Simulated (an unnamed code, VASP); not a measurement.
# Cross-check of SiGe7O16 (amorphous 12SiO2-88GeO2 (mol %)) between VASP and the unnamed code, part 2 of 2

Aim: how closely do two programs agree when they are given the same cell, functional and k mesh? Of the first pair: The structure shown is the start of the unnamed-code relaxation below; VASP solves that cell, so the two are compared at the walk's first step.

VASP 6.6.1 and the unnamed code.

So far. Step 3 (VASP: single point, PBE, start cell, pair 1): The run ends at a pressure of 3.91 GPa, with forces up to 2.6 eV/Å.

## (4) Comparison

Known differences besides the potentials themselves: the cutoff is 420 eV in the unnamed code and 520 eV in VASP (PREC = Accurate, projectors in real space). Total energies have different zeros and are not compared.

Forces on 10 of the 96 atoms, those with the largest forces and the largest differences (eV/Å; atoms numbered as in POSCAR):

```csv
atom,"unnamed code x, y, z","VASP x, y, z"
Si1,"-1.223, 1.217, 1.110","-1.221, 1.198, 1.116"
Si3,"0.318, -0.994, -1.953","0.314, -0.974, -1.940"
Ge7,"-0.238, 0.879, 2.492","-0.216, 0.901, 2.455"
Ge21,"-0.257, 1.798, 0.964","-0.282, 1.770, 0.937"
O45,"-0.509, 0.924, -2.135","-0.498, 0.905, -2.092"
O47,"0.170, 0.384, 0.834","0.207, 0.373, 0.716"
O54,"0.133, 1.069, 1.090","0.121, 0.938, 1.075"
O62,"0.012, -0.777, -1.891","0.003, -0.762, -1.845"
O80,"-0.233, -1.558, -0.182","-0.093, -1.588, -0.174"
O85,"0.724, 1.853, -0.875","0.723, 1.801, -0.839"
```

The forces differ by 33 meV/Å r.m.s., which is 4.2 % of the r.m.s. force of 0.774 eV/Å (both taken over all components).

## (5) the unnamed code: relaxation, PBE

This run makes the geometry at which the two programs are then compared. The cell compared in this pair holds 1452.19 Å³, against 1514.18 Å³ for the pair before.

The structure compared here is the end of the unnamed-code relaxation.

This is the run of step 2 again, met here at its other cell.

## (6) VASP: single point, PBE, relaxed cell, pair 2

The same cell, functional, mesh and smearing now go to VASP, with its own data sets.

File INCAR:

```
SYSTEM = SiGe7O16
PREC = Accurate
ENCUT = 600
EDIFF = 1E-06
NELM = 120
ISMEAR = -1
SIGMA = 0.025
LREAL = Auto
ALGO = Normal
GGA = PE
NBANDS = 464
LORBIT = 11
LWAVE = .FALSE.
LCHARG = .FALSE.
ISIF = 2
LASPH = .TRUE.
GGA_COMPAT = .FALSE.
EFERMI = MIDGAP
NCORE = 2
```

File POSCAR:

```
SiGe7O16
1.0
   11.0749860000     -0.1497910000      0.2189270000
   -0.1497910000     11.2886780000     -0.2015250000
    0.2189270000     -0.2015250000     11.6254180000
Si Ge O
4 28 64
Direct
    0.7068200000      0.0861700000      0.9823000000
    0.7713100000      0.3648000000      0.6583800000
    0.4714900000      0.0120400000      0.4381300000
    0.8877700000      0.7118700000      0.9238200000
    0.0940900000      0.6595800000      0.7746100000
    0.1882000000      0.0236700000      0.3672600000
    0.2565800000      0.1933200000      0.7589200000
    0.1573100000      0.9402800000      0.8613000000
    0.4664100000      0.0768300000      0.8585000000
    0.2786100000      0.8710200000      0.1215700000
    0.5617200000      0.9585700000      0.1703400000
    0.6320600000      0.5141400000      0.2618500000
    0.8140400000      0.2983400000      0.2694200000
    0.0298000000      0.1474300000      0.1888600000
    0.3779200000      0.3903500000      0.2964100000
    0.3462000000      0.5966500000      0.6862300000
    0.9539600000      0.4713200000      0.1197900000
    0.4462500000      0.2885500000      0.0412800000
    0.0043300000      0.5128000000      0.5585000000
    0.6429700000      0.7157100000      0.0654100000
    0.2660400000      0.3672400000      0.5507500000
    0.9744700000      0.6622500000      0.3332300000
    0.6741400000      0.5796700000      0.5198600000
    0.4241600000      0.7372000000      0.4829600000
    0.2648600000      0.6479100000      0.2641000000
    0.7831900000      0.7961200000      0.6828500000
    0.7191500000      0.1481100000      0.4940600000
    0.7384200000      0.3494700000      0.9433300000
    0.5194900000      0.7995800000      0.8189100000
    0.9210200000      0.9247900000      0.4663300000
[... 60 atom lines left out ...]
    0.4321700000      0.2825800000      0.1941600000
    0.0769700000      0.9690000000      0.4688800000
    0.5507800000      0.7719800000      0.9625200000
    0.3292500000      0.0522700000      0.4335500000
    0.2153100000      0.9143200000      0.2578700000
    0.7438800000      0.3862000000      0.7971100000
```

File KPOINTS:

```
Automatic mesh
0
Gamma
1 1 1
0 0 0
```

Potentials, in the order of the species: Si, Ge_d and O (PBE family, release 64).

Run with:

```console
$ mpirun -np 8 vasp_gam
```

Numbers of over 12 decimals in the logs are rounded to 6 here.

Output:

```text
[... set-up lines as in an earlier step ...]
 entering main loop
       N       E                     dE             d eps       ncg     rms          rms(c)
DAV:   1     0.287288639343E+05    0.28729E+05   -0.27361E+05  1176   0.478E+03
DAV:   2     0.670751194293E+04   -0.22021E+05   -0.20839E+05   928   0.137E+03
DAV:   3     0.402582069657E+03   -0.63049E+04   -0.58771E+04   992   0.428E+02
DAV:   4    -0.655231446657E+03   -0.10578E+04   -0.10336E+04  1064   0.193E+02
[...]
DAV:  19    -0.625497742371E+03   -0.79990E-06   -0.21577E-05  1096   0.198E-02    0.254E-03
DAV:  20    -0.625497743020E+03   -0.64952E-06   -0.10697E-05   776   0.143E-02    0.185E-03
DAV:  21    -0.625497743058E+03   -0.38213E-07   -0.16270E-06   648   0.112E-02
   1 F= -.62549774E+03 E0= -.62549774E+03  d E =0.000000E+00
```

From OUTCAR (step 6):

```text
  FREE ENERGIE OF THE ION-ELECTRON SYSTEM (eV)
  ---------------------------------------------------
  free  energy   TOTEN  =      -625.4977430583 eV

  energy  without entropy=     -625.4977430583  energy(sigma->0) =     -625.49774306
```

The run ends at a pressure of -0.41 GPa, with forces up to 0.11 eV/Å.

## (7) Comparison

What differs besides the data sets and the points named for the pairs above, as far as they apply: the cutoff is 420 eV in the unnamed code and 600 eV in VASP (PREC = Accurate, projectors in real space). Total energies have different zeros and are not compared.

Compared:

```csv
quantity,unnamed code,VASP,difference
pressure (GPa),0.00,-0.41,+0.42
gap on the k mesh (eV),2.854,2.831,+0.023
```

Forces on 7 of the 96 atoms, those with the largest forces and the largest differences (eV/Å; atoms numbered as in POSCAR):

```csv
atom,"unnamed code x, y, z","VASP x, y, z"
O35,"-0.006, 0.001, 0.002","0.036, 0.052, -0.033"
O46,"-0.003, -0.003, -0.006","-0.064, 0.020, 0.029"
O47,"0.001, 0.000, 0.002","0.011, -0.034, -0.100"
O54,"-0.003, 0.002, 0.000","-0.028, -0.072, -0.009"
O65,"-0.002, -0.004, -0.002","-0.045, -0.005, -0.075"
O80,"0.002, -0.002, 0.000","0.075, -0.029, 0.020"
O96,"0.000, 0.002, 0.000","0.000, -0.022, 0.073"
```

The forces differ by 24 meV/Å r.m.s., where the r.m.s. force is 0.002 eV/Å in the unnamed code and 0.024 eV/Å in VASP: the atoms lie near their places of rest in the unnamed code, so a percentage would say little (all taken over all components). A gap on the mesh is an upper bound, since the band edges may lie between its points.

## (8) Outcome

```json
{
  "r.m.s. force difference (single point, PBE, start cell, pair 1)": "4.2 % of the r.m.s. force",
  "r.m.s. force difference (single point, PBE, relaxed cell, pair 2)": "24 meV/Å"
}
```

The r.m.s. force difference is 24 meV/Å (single point, PBE, relaxed cell, pair 2), beyond the 12 meV/Å picked in this series as the mark of a large difference. What causes the difference of the single point, PBE, start cell, pair 1 pair stays open here. What causes the difference of the single point, PBE, relaxed cell, pair 2 pair stays open here. Such differences can come from data sets, numerical settings and the points named under the comparisons, not from the functional's error against experiment.

[Lines on the potential files, build, host, timing and source positions are cut from VASP's logs without a mark.]

[Logs are printed without paths, hosts, clocks, repeated set-up lines and the standing remarks that a program may print on its own settings, such as how far it seeks lower states.]

[Hosts, paths, dates, database ids (printed as entryN), source tags and the programs' standing remarks are cut or masked in the printed files.]

[VASP runs that did not converge can be left out without a line of their own.]
